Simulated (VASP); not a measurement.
Write the native input for VASP 6.6.1 that does the following.

```
Task                   : single point
Functional             : PBE
Potentials or basis    : VASP PAW PBE potentials, release 64 (Na_pv, Rb_sv, Be, F, Cl)
Cutoff                 : 520 eV
k mesh                 : 4 × 4 × 3, shifted
Occupations            : fermi-dirac, width 0.1 eV
Spin                   : no spin polarisation
Dipole correction      : no
Further INCAR settings : LREAL = Auto; ALGO = Fast; EDIFF = 1e-06; NBANDS = 64
```

The structure of Rb3NaBe2ClF8 (a cell with a defect) lies in POSCAR:

```
Rb3NaBe2ClF8
1.0
    6.0077870000     -0.0676130000     -0.1003420000
   -3.0624480000      5.2532170000     -0.0211710000
   -0.1306090000     -0.1072270000      7.6963750000
Na Rb Be F Cl
1 3 2 8 1
Direct
    0.0164050000      0.0137160000      0.9918070000
    0.9916980000      0.9939160000      0.5044060000
    0.3497740000      0.6754530000      0.1522200000
    0.6603590000      0.3269300000      0.8542420000
    0.3495040000      0.6691820000      0.7543180000
    0.6932680000      0.3362310000      0.2622590000
    0.3326860000      0.6565700000      0.5567800000
    0.6531290000      0.2972660000      0.4578460000
    0.1921390000      0.8293850000      0.8385680000
    0.1904520000      0.3684000000      0.8384810000
    0.6095790000      0.8147610000      0.8260520000
    0.8238770000      0.1956310000      0.1589730000
    0.3582990000      0.1742990000      0.1822280000
    0.8052000000      0.6161570000      0.1755120000
    0.9807740000      0.5196210000      0.4760460000
```

The cell was built by a generator and needn't be a form met in nature.

The input as run:

INCAR

```
  ALGO = Fast
  EDIFF = 1E-6
  ENCUT = 520
  GGA = PE
  ISIF = 2
  ISMEAR = -1
  LASPH = T
  LCHARG = F
  LREAL = Auto
  LWAVE = F
  NBANDS = 64
  NELM = 100
  PREC = Accurate
  SIGMA = 0.1
```

KPOINTS

```
Automatic mesh
0
Gamma
  4 4 3
  0.5 0 0.5
```

Potentials or basis: VASP PAW PBE potentials, release 64 (Na_pv, Rb_sv, Be, F, Cl).

The run is started by

```console
$ cat potpaw_PBE.64/Na_pv/POTCAR potpaw_PBE.64/Rb_sv/POTCAR potpaw_PBE.64/Be/POTCAR potpaw_PBE.64/F/POTCAR potpaw_PBE.64/Cl/POTCAR > POTCAR
$ mpirun -np 1 vasp_std > vasp.out
```

Results of the run:

```yaml
Pressure: 7.5 GPa
Largest_force: 9.807 eV/Å
Band_gap_on_the_k_mesh: none (metal or under the smearing width)
```

Caveat: an odd number of electrons without spin polarisation forces a metal; a magnetic or distorted state may lie lower.

Run time: 32 min on 1 thread of Intel(R) Xeon(R) Platinum 8375C CPU @ 2.90GHz (Ice Lake) (shared host), peak memory 0.5 GiB.
